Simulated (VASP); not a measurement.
# HCl on Si(100), buckled dimers

Wanted: the adsorption energy and geometry of HCl on Si(100), buckled dimers. The molecule starts over a lower dimer atom site, upright.

Calculated with VASP 6.6.1; PBE with D3(BJ); plane waves and PAW (Si, H), in the first sound run; inputs show where later runs differ.

### 1. Starting point

The cell holds 32 atoms: 24 Si and 8 H. Its edges and angles: a = 7.707 Å, b = 7.707 Å, c = 26.295 Å, α = 90.0°, β = 90.0°, γ = 90.0°. It derives from Si. six layers of Si with buckled dimers on top and H below. Vacuum lies along c.

### 2. Relaxing the slab

The free atoms relax, while those held by selective dynamics keep their cut positions.

Input file INCAR:

```
SYSTEM = Si3H
PREC = Normal
ENCUT = 300
EDIFF = 1E-05
NELM = 120
ISMEAR = 0
SIGMA = 0.05
LREAL = Auto
ALGO = Fast
GGA = PE
IVDW = 12
NBANDS = 80
LORBIT = 11
LWAVE = .FALSE.
LCHARG = .FALSE.
KPAR = 4
NCORE = 2
IBRION = 2
NSW = 40
ISIF = 2
EDIFFG = -0.03
POTIM = 0.4
MAXMIX = 40
IDIPOL = 3
LDIPOL = .TRUE.
DIPOL = 0.5 0.5 0.411
```

Input file POSCAR:

```
Si3H
1.0
    7.7074639149      0.0000000000      0.0000000000
    0.0000000000      7.7074639149      0.0000000000
    0.0000000000      0.0000000000     26.2952480000
Si H
24 8
Selective dynamics
Direct
    0.0000000000      0.0000000000      0.3233576700  F F F
    0.5000000000      0.0000000000      0.3233576700  F F F
    0.0000000000      0.5000000000      0.3233576700  F F F
    0.5000000000      0.5000000000      0.3233576700  F F F
    0.2500000000      0.0000000000      0.3751731100  F F F
    0.7500000000      0.0000000000      0.3751731100  F F F
    0.2500000000      0.5000000000      0.3751731100  F F F
    0.7500000000      0.5000000000      0.3751731100  F F F
    0.2500000000      0.2500000000      0.4269885600  T T T
    0.7500000000      0.2500000000      0.4269885600  T T T
    0.2500000000      0.7500000000      0.4269885600  T T T
    0.7500000000      0.7500000000      0.4269885600  T T T
    0.0000000000      0.2500000000      0.4788040000  T T T
    0.5000000000      0.2500000000      0.4788040000  T T T
    0.0000000000      0.7500000000      0.4788040000  T T T
    0.5000000000      0.7500000000      0.4788040000  T T T
    0.0000000000      0.0000000000      0.5306194500  T T T
    0.5000000000      0.0000000000      0.5306194500  T T T
    0.0000000000      0.5000000000      0.5306194500  T T T
    0.5000000000      0.5000000000      0.5306194500  T T T
    0.2500000000      0.0973082700      0.5938438000  T T T
    0.7500000000      0.0973082700      0.5672230200  T T T
    0.2500000000      0.4026917300      0.5672230200  T T T
    0.7500000000      0.4026917300      0.5938438000  T T T
    0.0000000000      0.1430561400      0.2852226400  F F F
    0.0000000000      0.8569438600      0.2852226400  F F F
    0.5000000000      0.1430561400      0.2852226400  F F F
    0.5000000000      0.8569438600      0.2852226400  F F F
    0.0000000000      0.6430561400      0.2852226400  F F F
    0.0000000000      0.3569438600      0.2852226400  F F F
    0.5000000000      0.6430561400      0.2852226400  F F F
    0.5000000000      0.3569438600      0.2852226400  F F F
```

Input file KPOINTS:

```
Automatic mesh
0
Gamma
3 3 1
0 0 0
```

Potentials, in the order of the species: Si and H (PBE family, release 64).

Started as:

```sh
$ mpirun -np 8 vasp_std
```

Log:

```text
[banner, memory and clock lines left out]
running    8 mpi-ranks, on    1 nodes
 distrk:  each k-point on    2 cores,    4 groups
 distr:  one band on    2 cores,    1 groups

 POSCAR found type information on POSCAR SiH
 POSCAR found :  2 types and      32 ions
 LDA part: xc-table for (Slater+PW92), standard interpolation
 POSCAR, INCAR and KPOINTS ok, starting setup
 FFT: planning ... GRIDC
 FFT: planning ... GRID_SOFT
 FFT: planning ... GRID
 WAVECAR not read
 entering main loop
       N       E                     dE             d eps       ncg     rms          rms(c)
DAV:   1     0.387752363777E+03    0.38775E+03   -0.24659E+04   640   0.607E+02
DAV:   2    -0.107070891680E+03   -0.49482E+03   -0.47660E+03   888   0.151E+02
DAV:   3    -0.152990379286E+03   -0.45919E+02   -0.45254E+02   760   0.462E+01
DAV:   4    -0.154484801264E+03   -0.14944E+01   -0.14886E+01   920   0.989E+00
DAV:   5    -0.154543933181E+03   -0.59132E-01   -0.59092E-01   896   0.187E+00    0.192E+01
RMM:   6    -0.150753956961E+03    0.37900E+01   -0.26668E+00   640   0.299E+00    0.113E+01
RMM:   7    -0.149340398000E+03    0.14136E+01   -0.44625E+00   644   0.437E+00    0.160E+00
RMM:   8    -0.149302978287E+03    0.37420E-01   -0.48631E-01   661   0.186E+00    0.945E-01
RMM:   9    -0.149274233235E+03    0.28745E-01   -0.16726E-01   665   0.971E-01    0.329E-01
RMM:  10    -0.149274159588E+03    0.73646E-04   -0.40162E-02   738   0.472E-01    0.296E-01
RMM:  11    -0.149273342267E+03    0.81732E-03   -0.70911E-03   672   0.224E-01    0.127E-01
RMM:  12    -0.149272545427E+03    0.79684E-03   -0.50658E-03   658   0.161E-01    0.561E-02
RMM:  13    -0.149274362861E+03   -0.18174E-02   -0.15966E-03   689   0.942E-02    0.306E-02
RMM:  14    -0.149275706146E+03   -0.13433E-02   -0.64926E-04   650   0.575E-02    0.211E-02
RMM:  15    -0.149276891909E+03   -0.11858E-02   -0.28904E-04   635   0.378E-02    0.137E-02
RMM:  16    -0.149277399672E+03   -0.50776E-03   -0.98645E-05   570   0.230E-02    0.776E-03
RMM:  17    -0.149277857359E+03   -0.45769E-03   -0.42247E-05   510   0.156E-02    0.451E-03
RMM:  18    -0.149277972269E+03   -0.11491E-03   -0.18415E-05   456   0.947E-03    0.415E-03
RMM:  19    -0.149278104575E+03   -0.13231E-03   -0.11452E-05   441   0.712E-03    0.129E-03
RMM:  20    -0.149278129722E+03   -0.25147E-04   -0.33488E-06   395   0.412E-03    0.102E-03
RMM:  21    -0.149278151458E+03   -0.21735E-04   -0.12574E-06   348   0.279E-03    0.598E-04
RMM:  22    -0.149278167105E+03   -0.15647E-04   -0.79292E-07   291   0.237E-03    0.333E-04
RMM:  23    -0.149278174668E+03   -0.75631E-05   -0.56136E-07   273   0.213E-03
   1 F= -.15552556E+03 E0= -.15552509E+03  d E =-.155526E+03
 curvature:   0.00 expect dE= 0.000E+00 dE for cont linesearch  0.000E+00
 trial: gam= 0.00000 g(F)=  0.452E+00 g(S)=  0.000E+00 ort = 0.000E+00 (trialstep = 0.100E+01)
 search vector abs. value=  0.452E+00
 bond charge predicted
       N       E                     dE             d eps       ncg     rms          rms(c)
DAV:   1    -0.149698258923E+03   -0.42009E+00   -0.40108E+00   688   0.453E+00    0.934E-01
RMM:   2    -0.149704549584E+03   -0.62907E-02   -0.21631E-01   646   0.127E+00    0.359E-01
RMM:   3    -0.149710312736E+03   -0.57632E-02   -0.44235E-02   667   0.637E-01    0.164E-01
RMM:   4    -0.149711108267E+03   -0.79553E-03   -0.11338E-02   727   0.318E-01    0.129E-01
RMM:   5    -0.149711800012E+03   -0.69175E-03   -0.17380E-03   676   0.126E-01    0.400E-02
RMM:   6    -0.149711844640E+03   -0.44628E-04   -0.69580E-04   733   0.668E-02    0.160E-02
RMM:   7    -0.149712160464E+03   -0.31582E-03   -0.84504E-05   593   0.243E-02    0.100E-02
RMM:   8    -0.149712295290E+03   -0.13483E-03   -0.29819E-05   476   0.130E-02    0.609E-03
RMM:   9    -0.149712328977E+03   -0.33688E-04   -0.10405E-05   450   0.760E-03    0.280E-03
RMM:  10    -0.149712340656E+03   -0.11679E-04   -0.50227E-06   438   0.526E-03    0.109E-03
RMM:  11    -0.149712349492E+03   -0.88356E-05   -0.17949E-06   366   0.341E-03
   2 F= -.15593171E+03 E0= -.15593159E+03  d E =-.406147E+00
[... from here on, the cycles between the ionic steps are left out ...]
   3 F= -.15635008E+03 E0= -.15634991E+03  d E =-.824516E+00
   4 F= -.15635826E+03 E0= -.15635808E+03  d E =-.832700E+00
   5 F= -.15635931E+03 E0= -.15635913E+03  d E =-.833749E+00
   6 F= -.15647727E+03 E0= -.15647705E+03  d E =-.117959E+00
   7 F= -.15650701E+03 E0= -.15650679E+03  d E =-.147695E+00
   8 F= -.15657048E+03 E0= -.15657024E+03  d E =-.634683E-01
   9 F= -.15658167E+03 E0= -.15658140E+03  d E =-.746613E-01
  10 F= -.15660270E+03 E0= -.15660261E+03  d E =-.210357E-01
  11 F= -.15660774E+03 E0= -.15660771E+03  d E =-.260666E-01
  12 F= -.15660872E+03 E0= -.15660869E+03  d E =-.270517E-01
  13 F= -.15661579E+03 E0= -.15661578E+03  d E =-.706625E-02
  14 F= -.15661588E+03 E0= -.15661587E+03  d E =-.715932E-02
  15 F= -.15662023E+03 E0= -.15662022E+03  d E =-.434859E-02
  16 F= -.15662032E+03 E0= -.15662032E+03  d E =-.444203E-02
  17 F= -.15662038E+03 E0= -.15662038E+03  d E =-.450321E-02
  18 F= -.15662246E+03 E0= -.15662245E+03  d E =-.207747E-02
  19 F= -.15662289E+03 E0= -.15662288E+03  d E =-.250673E-02
  20 F= -.15662399E+03 E0= -.15662397E+03  d E =-.110120E-02
  21 F= -.15662400E+03 E0= -.15662398E+03  d E =-.110738E-02
 curvature:  -1.93 expect dE=-0.554E-03 dE for cont linesearch -0.187E-06
 trial: gam= 0.24499 g(F)=  0.287E-03 g(S)=  0.000E+00 ort =-0.146E-04 (trialstep = 0.239E+01)
 search vector abs. value=  0.412E-03
 bond charge predicted
       N       E                     dE             d eps       ncg     rms          rms(c)
DAV:   1    -0.150404967472E+03    0.23090E-03   -0.19061E-02   680   0.340E-01    0.603E-02
RMM:   2    -0.150404939358E+03    0.28113E-04   -0.10203E-03   645   0.926E-02    0.525E-02
RMM:   3    -0.150405048298E+03   -0.10894E-03   -0.22610E-04   659   0.456E-02    0.349E-02
RMM:   4    -0.150405076268E+03   -0.27970E-04   -0.50311E-05   570   0.226E-02    0.233E-02
RMM:   5    -0.150405064995E+03    0.11273E-04   -0.14578E-05   443   0.106E-02    0.116E-02
RMM:   6    -0.150405065872E+03   -0.87709E-06   -0.53459E-06   425   0.661E-03
  22 F= -.15662416E+03 E0= -.15662413E+03  d E =-.162925E-03
 trial-energy change:   -0.000163  1 .order   -0.000224   -0.000677    0.000229
 step:   1.5669(harm=  1.7852)  dis= 0.00240  next Energy=  -156.624202 (dE=-0.205E-03)
 reached required accuracy - stopping structural energy minimisation
```

Wall time 4.7 min (8 MPI ranks of Intel Xeon Platinum 8259CL at 2.50GHz (Skylake/Cascade Lake), shared host); peak memory 3 GiB; 37 min of CPU time.

The logs omit lines about the potential files and the build; timing stands in the text.

OUTCAR, selected parts (step 2):

```text
ion  position               nearest neighbor table
   1  0.000  0.000  0.323-  25 1.49  26 1.49   5 2.36   6 2.36
   2  0.500  0.000  0.323-  27 1.49  28 1.49   5 2.36   6 2.36
   3  0.000  0.500  0.323-  29 1.49  30 1.49   7 2.36   8 2.36
   4  0.500  0.500  0.323-  31 1.49  32 1.49   7 2.36   8 2.36
   5  0.250  0.000  0.375-   1 2.36   2 2.36   9 2.36  11 2.36
   6  0.750  0.000  0.375-   1 2.36   2 2.36  10 2.36  12 2.36
   7  0.250  0.500  0.375-   3 2.36   4 2.36   9 2.36  11 2.36
   8  0.750  0.500  0.375-   3 2.36   4 2.36  10 2.36  12 2.36
   9  0.250  0.250  0.427-  13 2.36  14 2.36   5 2.36   7 2.36
  10  0.750  0.250  0.427-  13 2.36  14 2.36   6 2.36   8 2.36
  11  0.250  0.750  0.427-  15 2.36  16 2.36   5 2.36   7 2.36
  12  0.750  0.750  0.427-  15 2.36  16 2.36   6 2.36   8 2.36
  13  0.000  0.250  0.479-   9 2.36  10 2.36  17 2.36  19 2.36
  14  0.500  0.250  0.479-   9 2.36  10 2.36  18 2.36  20 2.36
  15  0.000  0.750  0.479-  11 2.36  12 2.36  17 2.36  19 2.36
  16  0.500  0.750  0.479-  11 2.36  12 2.36  18 2.36  20 2.36
  17  0.000  0.000  0.531-  22 2.28  15 2.36  13 2.36  21 2.65
  18  0.500  0.000  0.531-  22 2.28  16 2.36  14 2.36  21 2.65
  19  0.000  0.500  0.531-  23 2.28  15 2.36  13 2.36  24 2.65
  20  0.500  0.500  0.531-  23 2.28  16 2.36  14 2.36  24 2.65
  21  0.250  0.097  0.594-  23 2.46  18 2.65  17 2.65
  22  0.750  0.097  0.567-  17 2.28  18 2.28  24 2.46
  23  0.250  0.403  0.567-  19 2.28  20 2.28  21 2.46
  24  0.750  0.403  0.594-  22 2.46  20 2.65  19 2.65
  25  0.000  0.143  0.285-   1 1.49
  26  0.000  0.857  0.285-   1 1.49
  27  0.500  0.143  0.285-   2 1.49
  28  0.500  0.857  0.285-   2 1.49
  29  0.000  0.643  0.285-   3 1.49
  30  0.000  0.357  0.285-   3 1.49
  31  0.500  0.643  0.285-   4 1.49
  32  0.500  0.357  0.285-   4 1.49

  LATTYP: Found a simple tetragonal cell.
 ALAT       =     7.7074639149
 C/A-ratio  =     3.4116602154

 Subroutine GETGRP returns: Found  4 space group operations
 (whereof  1 operations were pure point group operations)

The static configuration has the point symmetry C_1 .
 The point group associated with its full space group is C_2v.

 Found      4 irreducible k-points:

   k-points           NKPTS =      4   k-points in BZ     NKDIM =      4   number of bands    NBANDS=     80

   dimension x,y,z NGX =    36 NGY =   36 NGZ =  112
   dimension x,y,z NGXF=    72 NGYF=   72 NGZF=  224

   ENCUT  =  300.0 eV  22.05 Ry    4.70 a.u.  10.89 10.89 37.14*2*pi/ulx,y,z

   NELECT =     104.0000    total number of electrons

 k-points in reciprocal lattice and weights: Automatic mesh
   0.00000000  0.00000000  0.00000000       0.111
   0.33333333  0.00000000  0.00000000       0.222
   0.00000000  0.33333333  0.00000000       0.222
   0.33333333  0.33333333  0.00000000       0.444

 Edisp (eV)   -6.21880

 dipolmoment           0.000000      0.000000      0.027132 electrons x Angstroem

 average (electrostatic) potential at core
       1 -90.1251       2 -90.1251       3 -90.1251       4 -90.1251       5 -90.4760
       6 -90.4952       7 -90.4952       8 -90.4760       9 -90.3994      10 -90.3994
      11 -90.7246      12 -90.7246      13 -90.5641      14 -90.5641      15 -90.7952
      16 -90.7952      17 -90.6531      18 -90.6531      19 -90.6531      20 -90.6531
      21 -90.2195      22 -91.0937      23 -91.0937      24 -90.2195      25 -37.7332
      26 -37.6509      27 -37.7332      28 -37.6509      29 -37.6509      30 -37.7332
      31 -37.6509      32 -37.7332

 E-fermi :  -1.5952

 k-point     1 :       0.0000    0.0000    0.0000
  band No.  band energies     occupation
    ...
     48      -2.3593      2.00000
     49      -2.2560      2.00000
     50      -2.2205      2.00000
     51      -1.9841      2.00000
     52      -1.9665      2.00000
     53      -1.4855      0.00192
     54      -0.6425      0.00000
     55      -0.5626      0.00000
     56      -0.4763      0.00000
     57      -0.2521      0.00000
    ...

 k-point     2 :       0.3333    0.0000    0.0000
  band No.  band energies     occupation
    ...
     48      -2.6924      2.00000
     49      -2.3417      2.00000
     50      -2.2697      2.00000
     51      -2.1490      2.00000
     52      -1.8045      2.00000
     53      -0.8610      0.00000
     54      -0.7157      0.00000
     55      -0.0604      0.00000
     56       0.1289      0.00000
     57       0.3422      0.00000
    ...

 k-point     3 :       0.0000    0.3333    0.0000
  band No.  band energies     occupation
    ...
     48      -2.4867      2.00000
     49      -2.2340      2.00000
     50      -2.0594      2.00000
     51      -1.9226      2.00000
     52      -1.8734      2.00000
     53      -1.3682      0.00000
     54      -0.6322      0.00000
     55      -0.0580      0.00000
     56       0.0999      0.00000
     57       0.2120      0.00000
    ...

 Edisp (eV)   -6.21909

  Total      -5.53971     4.58067    -6.10333     0.00000     0.00000     0.00000
  in kB      -5.68195     4.69829    -6.26004     0.00000     0.00000     0.00000
  external pressure =       -2.41 kB  Pullay stress =        0.00 kB

  energy-cutoff  :      300.00
  volume of cell :     1562.07
      direct lattice vectors                 reciprocal lattice vectors
     7.707463915  0.000000000  0.000000000     0.129744364  0.000000000  0.000000000
     0.000000000  7.707463915  0.000000000     0.000000000  0.129744364  0.000000000
     0.000000000  0.000000000 26.295248000     0.000000000  0.000000000  0.038029685

 POSITION                                       TOTAL-FORCE (eV/Angst)
 -----------------------------------------------------------------------------------
      0.00000      0.00000      8.50277         0.002512     -0.157894     -0.269837
      3.85373      0.00000      8.50277        -0.002512     -0.157894     -0.269837
      0.00000      3.85373      8.50277        -0.002512      0.157894     -0.269837
      3.85373      3.85373      8.50277         0.002512      0.157894     -0.269837
      1.92687      0.00000      9.86527        -0.000000     -0.451705     -0.316484
      5.78060      0.00000      9.86527        -0.000000     -0.303027     -0.299396
      1.92687      3.85373      9.86527         0.000000      0.303027     -0.299396
      5.78060      3.85373      9.86527         0.000000      0.451705     -0.316484
      1.92687      1.91866     11.14804         0.000000     -0.018348      0.005798
      5.78060      1.93508     11.14804        -0.000000      0.018348      0.005798
      1.92687      5.77180     11.28975        -0.000000     -0.000194     -0.005232
      5.78060      5.78940     11.28975         0.000000      0.000194     -0.005232
      0.00000      1.92687     12.45796         0.000000      0.000000     -0.010081
      3.85373      1.92687     12.45796         0.000000      0.000000     -0.010081
      0.00000      5.78060     12.69796         0.000000      0.000000      0.009656
      3.85373      5.78060     12.69796         0.000000      0.000000      0.009656
      0.11479      0.09264     13.96918         0.006348     -0.002255     -0.015828
      3.73895      0.09264     13.96918        -0.006348     -0.002255     -0.015828
      7.59268      3.76110     13.96918        -0.006348      0.002255     -0.015828
      3.96852      3.76110     13.96918         0.006348      0.002255     -0.015828
      1.92687      0.62306     15.43648        -0.000000      0.006009      0.004848
      5.78060      0.97714     14.71303        -0.000000     -0.003999     -0.001392
      1.92687      2.87659     14.71303         0.000000      0.003999     -0.001392
      5.78060      3.23068     15.43648         0.000000     -0.006009      0.004848
      0.00000      1.10260      7.50000         0.005250      0.128625      0.312685
      0.00000      6.60486      7.50000        -0.011282     -0.108596      0.279122
      3.85373      1.10260      7.50000        -0.005250      0.128625      0.312685
      3.85373      6.60486      7.50000         0.011282     -0.108596      0.279122
      0.00000      4.95633      7.50000         0.011282      0.108596      0.279122
      0.00000      2.75113      7.50000        -0.005250     -0.128625      0.312685
      3.85373      4.95633      7.50000        -0.011282      0.108596      0.279122
      3.85373      2.75113      7.50000         0.005250     -0.128625      0.312685
 -----------------------------------------------------------------------------------
    total drift:                               -0.000000     -0.000000      0.102591

  FREE ENERGIE OF THE ION-ELECTRON SYSTEM (eV)
  ---------------------------------------------------
  free  energy   TOTEN  =      -156.6241597964 eV

  energy  without entropy=     -156.6241061345  energy(sigma->0) =     -156.62413297

 reached required accuracy - stopping structural energy minimisation

 vacuum level on the upper side and lower side of the slab         3.360         3.277

 total charge
# of ion       s       p       d       tot
------------------------------------------
    1        0.745   1.000   0.000   1.745
    2        0.745   1.000   0.000   1.745
    3        0.745   1.000   0.000   1.745
    4        0.745   1.000   0.000   1.745
    5        0.746   0.953   0.000   1.699
    6        0.746   0.952   0.000   1.698
    7        0.746   0.952   0.000   1.698
    8        0.746   0.953   0.000   1.699
    9        0.754   0.971   0.000   1.725
   10        0.754   0.971   0.000   1.725
   11        0.750   0.911   0.000   1.661
   12        0.750   0.911   0.000   1.661
   13        0.764   0.922   0.000   1.686
   14        0.764   0.922   0.000   1.686
   15        0.750   0.907   0.000   1.658
   16        0.750   0.907   0.000   1.658
   17        0.758   0.908   0.000   1.666
   18        0.758   0.908   0.000   1.666
   19        0.758   0.908   0.000   1.666
   20        0.758   0.908   0.000   1.666
   21        0.825   0.815   0.000   1.639
   22        0.813   0.816   0.000   1.629
   23        0.813   0.816   0.000   1.629
   24        0.825   0.815   0.000   1.639
   25        0.572   0.015   0.000   0.586
   26        0.573   0.015   0.000   0.587
   27        0.572   0.015   0.000   0.586
   28        0.573   0.015   0.000   0.587
   29        0.573   0.015   0.000   0.587
   30        0.572   0.015   0.000   0.586
   31        0.573   0.015   0.000   0.587
   32        0.572   0.015   0.000   0.586
--------------------------------------------------
tot         22.887  22.243   0.000  45.130

[... 1 further part left out ...]
```

The gap is read on the k-mesh alone, so it is an upper bound where the band edges lie off the mesh. The run keeps the 4 symmetry operations of its start, so it cannot find a distortion of lower symmetry.

[end of part 1 of 10]

[Lines on the potential files, build, host, timing and source positions are cut from VASP's logs without a mark.]

[Logs are printed without paths, hosts, clocks, repeated set-up lines and the standing remarks that a program may print on its own settings, such as how far it seeks lower states.]

[Hosts, paths, dates, database ids (printed as entryN), source tags and the programs' standing remarks are cut or masked in the printed files.]

[Runs that stopped without an error message from VASP are left out.]

[In band tables of VASP the shares of atoms and orbitals are scaled to a sum of 1 inside the atoms' spheres.]
